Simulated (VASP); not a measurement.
Level of theory: PBE GGA with D3 dispersion (Becke-Johnson damping), VASP's PBE PAW potentials (set 64) (plane waves; VASP).

The input files of a VASP run:

KPOINTS:
```
Regular mesh
0
gamma
9 9 9
0 0 0
```

**INCAR**
```
SYSTEM = Be2C
PREC = Accurate
ENCUT = 520
EDIFF = 1E-7
NELM = 100
ALGO = Normal
LREAL = .FALSE.
LASPH = .TRUE.
ISMEAR = 0
SIGMA = 0.05
GGA = PE
IVDW = 12
LWAVE = .FALSE.
LCHARG = .FALSE.
ISIF = 2
```

File POSCAR:
```
Be2C
4.1896150
  0.0000000000   0.4999999814   0.4999999814
  0.4999999814   0.0000000000   0.4999999814
  0.4999999814   0.4999999814   0.0000000000
Be C
2 1
direct
  0.2500000000   0.2500000000   0.2500000000
  0.7500000000   0.7500000000   0.7500000000
  0.0000000000   0.0000000000   0.0000000000
```

POTCAR, in this order: Be C (PBE.64 set). Program: vasp_std.

The run wrote:

File OSZICAR:
```
       N       E                     dE             d eps       ncg     rms          rms(c)
DAV:   1     0.621092318203E+01    0.62109E+01   -0.42408E+03   560   0.917E+02
DAV:   2    -0.182377854700E+02   -0.24449E+02   -0.22511E+02   912   0.129E+02
DAV:   3    -0.185512475009E+02   -0.31346E+00   -0.31346E+00   624   0.159E+01
DAV:   4    -0.185528520616E+02   -0.16046E-02   -0.16046E-02   904   0.109E+00
DAV:   5    -0.185528551172E+02   -0.30556E-05   -0.30556E-05   632   0.208E-02    0.569E+00
DAV:   6    -0.174107850116E+02    0.11421E+01   -0.40509E+00   568   0.117E+01    0.238E+00
DAV:   7    -0.173321740352E+02    0.78611E-01   -0.22053E-01   840   0.381E+00    0.135E+00
DAV:   8    -0.173217488979E+02    0.10425E-01   -0.11295E-02   568   0.164E+00    0.135E-01
DAV:   9    -0.173217937523E+02   -0.44854E-04   -0.62599E-05   888   0.779E-02    0.104E-01
DAV:  10    -0.173218268256E+02   -0.33073E-04   -0.92760E-05   592   0.933E-02    0.953E-03
DAV:  11    -0.173218242962E+02    0.25294E-05   -0.20687E-05   664   0.267E-02    0.231E-03
DAV:  12    -0.173218242222E+02    0.74074E-07   -0.61109E-07   680   0.750E-03
   1 F= -.18356631E+02 E0= -.18356631E+02  d E =-.254948E-19
```

### OUTCAR
```
------------------------ aborting loop because EDIFF is reached ----------------------------------------
 Edisp (eV)   -1.03481
  FORCE on cell =-STRESS in cart. coord.  units (eV):
  Direction    XX          YY          ZZ          XY          YZ          ZX
  --------------------------------------------------------------------------------------
  Total       1.69286     1.69286     1.69286     0.00000     0.00000     0.00000
  in kB     147.52667   147.52667   147.52667     0.00000     0.00000     0.00000
  external pressure =      147.53 kB  Pullay stress =        0.00 kB
  volume of cell :       18.38
      direct lattice vectors                 reciprocal lattice vectors
     0.000000000  2.094807422  2.094807422    -0.238685425  0.238685425  0.238685425
     2.094807422  0.000000000  2.094807422     0.238685425 -0.238685425  0.238685425
     2.094807422  2.094807422  0.000000000     0.238685425  0.238685425 -0.238685425
  FREE ENERGIE OF THE ION-ELECTRON SYSTEM (eV)
  ---------------------------------------------------
  free  energy   TOTEN  =       -18.3566309272 eV

  energy  without entropy=      -18.3566309272  energy(sigma->0) =      -18.35663093
```
(Selected blocks of OUTCAR.)

The compound is Be2C in the antifluorite structure. This cell is one point of a volume scan, at 0.94 of the reference volume.
